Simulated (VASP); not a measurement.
These are LDA (Ceperley-Alder, Perdew-Zunger), VASP's LDA PAW potentials (set 64) (plane waves; VASP) values and carry that method's errors.

A VASP calculation is set up with these files.

**INCAR**
```
! general
SYSTEM =CdI2
PREC   =Accurate
ENCUT  =500
LREAL  =.FALSE.
LASPH  =.TRUE.   ! aspherical one-centre terms

! electronic loop
EDIFF  =1E-6   ! SCF stop (eV)
NELM   =100
ALGO   =Normal
LMAXMIX=4   ! l cut-off of mixed one-centre charges

! smearing
ISMEAR =0
SIGMA  =0.05   ! width (eV)

! ions
IBRION =2   ! conjugate gradients
NSW    =40   ! most ionic steps
ISIF   =3
EDIFFG =-0.02
PSTRESS=100

! output
LWAVE  =.FALSE.
LCHARG =.FALSE.
```

KPOINTS:
```
Automatic mesh
0
Gamma
7 7 4
0 0 0
```

POSCAR:
```
CdI2
1
    1.9521873815    -3.3812884437     0.0000000000
    1.9521873815     3.3812884437    -0.0000000000
   -0.0000000000     0.0000000000     6.1197173603
Cd I
1 2
Direct
  0.0000000000   0.0000000000   0.0000000000
  0.3333330000   0.6666670000   0.2803979667
  0.6666670000   0.3333330000   0.7196020333
```

POTCAR, in this order: Cd I (LDA.64 set). Program: vasp_std.

Output

File OUTCAR:
```
 ion  position               nearest neighbor table
   1  0.000  0.000  0.000-   2 2.83   3 2.83   3 2.83   2 2.83   3 2.83   2 2.83
   2  0.333  0.667  0.280-   1 2.83   1 2.83   1 2.83   3 3.51   3 3.51   3 3.51
   3  0.667  0.333  0.720-   1 2.83   1 2.83   1 2.83   2 3.51   2 3.51   2 3.51
  LATTYP: Found a hexagonal cell.
 ALAT       =     3.9043753805
 C/A-ratio  =     1.5673998435
 Subroutine PRICEL returns:
 Original cell was already a primitive cell.
 Subroutine GETGRP returns: Found 12 space group operations
The static configuration has the point symmetry D_3d.
The dynamic configuration has the point symmetry D_3d.
 Subroutine INISYM returns: Found 12 space group operations
 Subroutine IBZKPT returns following result:
 Found     28 irreducible k-points:

 Following reciprocal coordinates:
            Coordinates               Weight
  0.000000  0.000000  0.000000      1.000000
  0.142857 -0.000000  0.000000      6.000000
  0.285714  0.000000  0.000000      6.000000
  0.428571  0.000000  0.000000      6.000000
  0.142857  0.142857  0.000000      6.000000
  0.285714  0.142857  0.000000     12.000000
  0.428571  0.142857  0.000000      6.000000
  0.285714  0.285714  0.000000      6.000000
  0.000000  0.000000  0.250000      2.000000
  0.142857 -0.000000  0.250000      6.000000
 -0.000000  0.142857  0.250000      6.000000
  0.285714  0.000000  0.250000      6.000000
  0.000000  0.285714  0.250000      6.000000
  0.428571  0.000000  0.250000      6.000000
  0.000000  0.428571  0.250000      6.000000
  0.142857  0.142857  0.250000     12.000000
  0.285714  0.142857  0.250000     12.000000
 -0.142857  0.428571  0.250000     12.000000
  0.428571  0.142857  0.250000     12.000000
  0.285714  0.285714  0.250000     12.000000
  0.000000  0.000000  0.500000      1.000000
  0.142857 -0.000000  0.500000      6.000000
...
```

OSZICAR:
```
       N       E                     dE             d eps       ncg     rms          rms(c)
DAV:   1     0.163913834011E+03    0.16391E+03   -0.12062E+04   960   0.132E+03
DAV:   2     0.181075492482E+01   -0.16210E+03   -0.15893E+03  1143   0.293E+02
DAV:   3    -0.685953788848E+01   -0.86703E+01   -0.86544E+01  1128   0.681E+01
DAV:   4    -0.697310897403E+01   -0.11357E+00   -0.11354E+00  1361   0.730E+00
DAV:   5    -0.697473082561E+01   -0.16219E-02   -0.16218E-02  1191   0.702E-01    0.115E+01
DAV:   6    -0.673739451523E+01    0.23734E+00   -0.59032E-01  1052   0.102E+01    0.839E+00
DAV:   7    -0.672031110775E+01    0.17083E-01   -0.29473E-01  1088   0.398E+00    0.114E+00
DAV:   8    -0.671383221564E+01    0.64789E-02   -0.51379E-02  1012   0.292E+00    0.599E-01
DAV:   9    -0.671358692151E+01    0.24529E-03   -0.39361E-03  1045   0.588E-01    0.198E-01
DAV:  10    -0.671357955572E+01    0.73658E-05   -0.15181E-04  1257   0.793E-02    0.485E-02
DAV:  11    -0.671358059755E+01   -0.10418E-05   -0.32567E-06  1144   0.146E-02    0.132E-02
DAV:  12    -0.671358091095E+01   -0.31340E-06   -0.28787E-07   595   0.478E-03
   1 F= -.16709811E+01 E0= -.16709811E+01  d E =-.167098E+01
```

File OUTCAR:
```
------------------------ aborting loop because EDIFF is reached ----------------------------------------
  FORCE on cell =-STRESS in cart. coord.  units (eV):
  Direction    XX          YY          ZZ          XY          YZ          ZX
  --------------------------------------------------------------------------------------
  Total        5.0052840      5.0052861      5.0649060      0.0000000      0.0000000     -0.0000000
  in kB       99.2599888     99.2600307    100.4423565      0.0000000      0.0000000     -0.0000000
  external PRESSURE =      -0.3458747 kB  Pullay stress =     100.0000000 kB
  volume of cell :       80.79
      direct lattice vectors                 reciprocal lattice vectors
     1.952187381 -3.381288444  0.000000000     0.256122955 -0.147872626  0.000000000
     1.952187381  3.381288444  0.000000000     0.256122955  0.147872626  0.000000000
     0.000000000  0.000000000  6.119717360     0.000000000  0.000000000  0.163406239
  FREE ENERGIE OF THE ION-ELECTRON SYSTEM (eV)
  ---------------------------------------------------
  free  energy   TOTEN  =        -6.7135809110 eV

  energy  without entropy=       -6.7135809109  energy(sigma->0) =       -6.71358091
  enthalpy is  TOTEN    =        -1.6709811439 eV   P V=        5.0425997670

 reached required accuracy - stopping structural energy minimisation
```
(Selected blocks of OUTCAR.)

File OUTCAR:
```
 val. band max:        5.2731758440   @ k =   0.1429  -0.0000   0.0000

 cond. band min:       6.9602844262   @ k =   0.2857   0.2857   0.0000


 Fermi energy:         5.4848310027

 k-point     1 :       0.0000    0.0000    0.0000
  band No.  band energies     occupation
      1      -8.6628      2.00000
      2      -7.1207      2.00000
      3      -3.2023      2.00000
      4      -3.2023      2.00000
      5      -3.1320      2.00000
      6      -2.8973      2.00000
      7      -2.8973      2.00000
      8      -0.5001      2.00000
      9       4.6436      2.00000
     10       4.6436      2.00000
     11       4.7356      2.00000
     12       4.7356      2.00000
     13       5.0521      2.00000
     14       8.0051      0.00000
     15       9.2610      0.00000
     16      11.5469      0.00000
     17      11.5469      0.00000

 k-point     2 :       0.1429   -0.0000    0.0000
  band No.  band energies     occupation
      1      -8.4922      2.00000
      2      -7.1010      2.00000
      3      -3.1757      2.00000
      4      -3.1414      2.00000
      5      -3.0685      2.00000
      6      -2.9054      2.00000
      7      -2.8920      2.00000
      8      -0.3247      2.00000
      9       3.0852      2.00000
     10       3.9055      2.00000
     11       3.9536      2.00000
     12       5.0810      2.00000
     13       5.2732      2.00000
     14       8.9206      0.00000
     15      10.0208      0.00000
     16      10.8371      0.00000
     17      11.7439      0.00000

 k-point     3 :       0.2857    0.0000    0.0000
  band No.  band energies     occupation
      1      -8.0395      2.00000
      2      -7.0776      2.00000
      3      -3.1443      2.00000
      4      -3.0801      2.00000
      5      -2.9619      2.00000
      6      -2.8459      2.00000
      7      -2.8237      2.00000
      8       0.1636      2.00000
      9       1.4170      2.00000
     10       2.4322      2.00000
     11       3.2064      2.00000
...
```

Unless said otherwise, spin-orbit coupling is left out, though it shifts the bands of the heavy elements here.

The compound is CdI2 in the 1T layered structure. It was relaxed first under an external pressure of 10 GPa.
